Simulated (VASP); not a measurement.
These are PBE GGA, VASP's PBE PAW potentials (set 64) (plane waves; VASP) values and carry that method's errors.

VASP ran on this input.

**KPOINTS**
```
K-points
0
G
4 10 1
```

### INCAR
```
ENCUT = 400
LDIPOL = T
LASPH = T   ! aspherical one-centre terms
LWAVE = F
PREC = Normal
SYSTEM = Pd(211) slab
ALGO = Normal   ! blocked Davidson
LMAXMIX = 4   ! l cut-off of mixed one-centre charges
EDIFF = 1E-6   ! SCF stop (eV)
GGA = PE
LVHAR = T
SIGMA = 0.1
DIPOL = 0.5 0.5 0.5
ISMEAR = 1
LORBIT = 11   ! lm-projected
NELM = 100
IDIPOL = 3
LCHARG = F
LREAL = Auto   ! projection in real space or not
NELMIN = 4
```

### POSCAR
```
Pd(211) slab
1
    6.8296890984     0.0000000000     0.0000000000
    0.0000000000     2.7882083665     0.0000000000
    0.0000000000     0.0000000000    29.6928010540
Pd
18
Direct
  0.6726487848   0.2500000000   0.2736556800
  0.0025161261   0.7500000000   0.2970172910
  0.3328192717   0.2500000000   0.3210287135
  0.6632262742   0.7500000000   0.3526964197
  0.0006326233   0.2500000000   0.3779932425
  0.3311198993   0.7500000000   0.4046713134
  0.6647816252   0.2500000000   0.4329560253
  0.9989169248   0.7500000000   0.4592622616
  0.3322755883   0.2500000000   0.4860835241
  0.6677244117   0.7500000000   0.5139164759
  0.0010830752   0.2500000000   0.5407377384
  0.3352183748   0.7500000000   0.5670439747
  0.6688801007   0.2500000000   0.5953286866
  0.9993673767   0.7500000000   0.6220067575
  0.3367737258   0.2500000000   0.6473035803
  0.6671807283   0.7500000000   0.6789712865
  0.9974838739   0.2500000000   0.7029827090
  0.3273512152   0.7500000000   0.7263443200
```

POTCAR, in this order: Pd (PBE.64 set). Program: vasp_std. Read from the step before: WAVECAR.

Question: What does the run give for the energy per atom (σ→0), band gap (on the k-mesh)?

Answer: 
```
Quantity                                                     Value
------------------------  ----------------------------------------
energy per atom (σ→0)                               -5.017 eV/atom
band gap (on the k-mesh)  none (metal, semimetal or under 0.01 eV)
```

OSZICAR:
```
...
DAV:   5    -0.903076054190E+02   -0.98087E-04   -0.16249E-03  4136   0.217E-01    0.119E-01
DAV:   6    -0.903075040248E+02    0.10139E-03   -0.35067E-04  4040   0.125E-01    0.409E-02
DAV:   7    -0.903075072941E+02   -0.32693E-05   -0.12475E-04  4168   0.607E-02    0.443E-02
DAV:   8    -0.903074938534E+02    0.13441E-04   -0.32628E-05  4112   0.344E-02    0.143E-02
DAV:   9    -0.903074957758E+02   -0.19223E-05   -0.12447E-05  3916   0.215E-02    0.187E-02
DAV:  10    -0.903074955104E+02    0.26541E-06   -0.10799E-05  3240   0.192E-02    0.192E-02
DAV:  11    -0.903074947197E+02    0.79064E-06   -0.20295E-06  2244   0.929E-03
   1 F= -.90307495E+02 E0= -.90304044E+02  d E =-.103529E-01
```

The cell is a thin slab with vacuum, built from Pd (fcc): (211) face.
